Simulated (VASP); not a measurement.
# SbCl₂F: constrained RPA: how the levels kept from screening move one pair's Coulomb integrals

SbCl₂F, molecule in box, 4 atoms in the cell. PBE, constrained RPA for the effective Coulomb interaction; PAW potentials F_GW, Sb_d_GW, Cl_GW (PBE set).

Room added around the molecule (Å): 8; Target states: HOMO and LUMO; Empty bands asked for: 343; Cutoff of the response function (eV): 80.

## Input

INCAR.step1:
```
ALGO = Normal
EDIFF = 1E-7
ENCUT = 490
GGA = PE
ISMEAR = -1
LASPH = True
LCHARG = False
LWAVE = True
NELM = 150
PREC = Accurate
SIGMA = 0.02
```

INCAR.step2, as INCAR.step1 but for:
```
- NELM = 150
+ LOPTICS = True
+ NBANDS = 361
+ NELM = 40
+ NELMIN = 12
```

INCAR.step3:
```
ALGO = CRPA
ENCUT = 490
ENCUTGW = 80
GGA = PE
ISMEAR = -1
LASPH = True
LCHARG = False
LOCALIZED_BASIS = BLOCH
LWAVE = False
NBANDS = 364
NTARGET_STATES = 18 19
PREC = Accurate
PRECFOCK = Fast
SIGMA = 0.02
```

INCAR.step4, as INCAR.step3 but for:
```
+ NCRPA_BANDS = 18 19
```

INCAR.step5 to INCAR.step6 change the same tag again: NCRPA_BANDS = 17 18 19 20, 16 17 18 19 20 21.

KPOINTS:
```
k-points
0
Gamma
  1 1 1
```

POSCAR:
```
SbCl2F
1.0
   10.9500000000      0.0000000000      0.0000000000
    0.0000000000      9.6500000000      0.0000000000
    0.0000000000      0.0000000000     10.8100000000
F Sb Cl
1 1 2
Direct
    0.3650867600      0.4447927400      0.6299722500
    0.4805479400      0.5751761700      0.5698612400
    0.6349132400      0.4145336800      0.5334690000
    0.4020730600      0.5854663200      0.3700277500
```

Commands (each step's output is kept before the next begins):
```
cat potpaw_PBE.64/F_GW/POTCAR potpaw_PBE.64/Sb_d_GW/POTCAR potpaw_PBE.64/Cl_GW/POTCAR > POTCAR
cp INCAR.step1 INCAR
mpirun -np 4 vasp_std > vasp.out
cp INCAR.step2 INCAR
mpirun -np 4 vasp_std > vasp.out
cp INCAR.step3 INCAR
mpirun -np 4 vasp_std > vasp.out
rm WFULL*.tmp
cp INCAR.step4 INCAR
mpirun -np 4 vasp_std > vasp.out
rm WFULL*.tmp
cp INCAR.step5 INCAR
mpirun -np 4 vasp_std > vasp.out
rm WFULL*.tmp
cp INCAR.step6 INCAR
mpirun -np 4 vasp_std > vasp.out
```

## Result

- Smallest screened Coulomb mean in the table (eV): 6.12
- Largest (eV): 6.18

The same integrals with different levels kept from screening:

| Transitions left out of the screening | Number of target states | Screened Coulomb mean (eV) | Screened exchange between states (eV) | Bare exchange between states (eV) |
|---|---|---|---|---|
| nothing | 2 | 6.12 | 0.32 | 0.74 |
| HOMO and LUMO (bands 18 to 19) | 2 | 6.13 | 0.39 | 0.74 |
| HOMO-1 to LUMO+1 (bands 17 to 20) | 2 | 6.16 | 0.39 | 0.74 |
| HOMO-2 to LUMO+2 (bands 16 to 21) | 2 | 6.18 | 0.39 | 0.74 |

Target levels:

| Band | Energy (eV) | Occupation |
|---|---|---|
| 18 | -7.04 | 1.00 |
| 19 | -2.10 | 0.00 |

VASP 6.6.1 took 146 s on 4 cores (Intel Xeon 6975P-C (Granite Rapids)), a shared host.
